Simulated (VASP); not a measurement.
These are PBEsol GGA, VASP's PBE PAW potentials (set 64) (plane waves; VASP 6.6.1) values and carry that method's errors.

The input files of a VASP run:

INCAR:
```
ALGO = Normal
EDIFF = 1E-7
ENCUT = 480
GGA = PS
ISIF = 2
ISMEAR = 1
LASPH = .True.
LCHARG = .False.
LMAXMIX = 6
LREAL = .False.
LWAVE = .False.
NELM = 100
PREC = Accurate
SIGMA = 0.1
SYSTEM = TmTe
```

### POSCAR
```
TmTe
1
    0.0000000000     3.0113080942     2.9963264619
    3.0113080942     0.0000000000     2.9963264619
    3.0113080942     3.0113080942     0.0000000000
Tm Te
1 1
Direct
  0.5000000000   0.5000000000   0.5000000000
  0.0000000000   0.0000000000   0.0000000000
```

KPOINTS:
```
Automatic mesh
0
Gamma
10 10 10
0 0 0
```

POTCAR, in this order: Tm_3 Te (PBE.64 set). Program: vasp_std.

The run wrote:

OSZICAR:
```
       N       E                     dE             d eps       ncg     rms          rms(c)
DAV:   1     0.500397715189E+02    0.50040E+02   -0.60190E+03  2244   0.109E+03
DAV:   2    -0.674408256186E+01   -0.56784E+02   -0.53252E+02  2882   0.280E+02
DAV:   3    -0.107449447476E+02   -0.40009E+01   -0.37292E+01  3505   0.469E+01
DAV:   4    -0.108835380934E+02   -0.13859E+00   -0.13479E+00  3459   0.705E+00
DAV:   5    -0.108869761268E+02   -0.34380E-02   -0.34268E-02  3268   0.986E-01    0.184E+01
DAV:   6    -0.108632919418E+02    0.23684E-01   -0.96394E-02  3645   0.273E+00    0.113E+01
DAV:   7    -0.108776838022E+02   -0.14392E-01   -0.66495E-02  3627   0.263E+00    0.381E-01
DAV:   8    -0.108747358608E+02    0.29479E-02   -0.15660E-02  3621   0.101E+00    0.807E-02
DAV:   9    -0.108747429901E+02   -0.71293E-05   -0.38431E-04  2800   0.164E-01    0.538E-02
DAV:  10    -0.108747415683E+02    0.14218E-05   -0.28939E-05  3571   0.491E-02    0.229E-02
DAV:  11    -0.108747409229E+02    0.64539E-06   -0.51068E-06  3650   0.180E-02    0.132E-02
DAV:  12    -0.108747404742E+02    0.44867E-06   -0.64724E-07  3612   0.752E-03    0.145E-03
DAV:  13    -0.108747404464E+02    0.27835E-07   -0.19543E-08  1752   0.129E-03
   1 F= -.10874740E+02 E0= -.10874719E+02  d E =-.656304E-04
```

### OUTCAR
```
------------------------ aborting loop because EDIFF is reached ----------------------------------------
  FORCE on cell =-STRESS in cart. coord.  units (eV):
  Direction    XX          YY          ZZ          XY          YZ          ZX
  --------------------------------------------------------------------------------------
  Total       -0.3443231     -0.3443231     -0.0495909      0.0000000      0.0000000      0.0000000
  in kB      -10.1518988    -10.1518988     -1.4621202      0.0000000      0.0000000      0.0000000
  external PRESSURE =      -7.2553059 kB  Pullay stress =       0.0000000 kB
  volume of cell :       54.34
      direct lattice vectors                 reciprocal lattice vectors
     0.000000000  3.011308094  2.996326462    -0.166040798  0.166040798  0.166871002
     3.011308094  0.000000000  2.996326462     0.166040798 -0.166040798  0.166871002
     3.011308094  3.011308094  0.000000000     0.166040798  0.166040798 -0.166871002
  FREE ENERGIE OF THE ION-ELECTRON SYSTEM (eV)
  ---------------------------------------------------
  free  energy   TOTEN  =       -10.8747404464 eV

  energy  without entropy=      -10.8746748160  energy(sigma->0) =      -10.87471857
```
(Selected blocks of OUTCAR.)

The 4f electrons are frozen in the core of the lanthanide potential, so 4f levels, which can set the real gap, and their magnetism are missing.

The structure comes from a computed database's TmTe entry (Fm-3m); how it stands against other phases isn't given here. This cell was strained or had an atom moved on purpose. The electron count is odd and the run is not spin-polarised, which forces a metal.
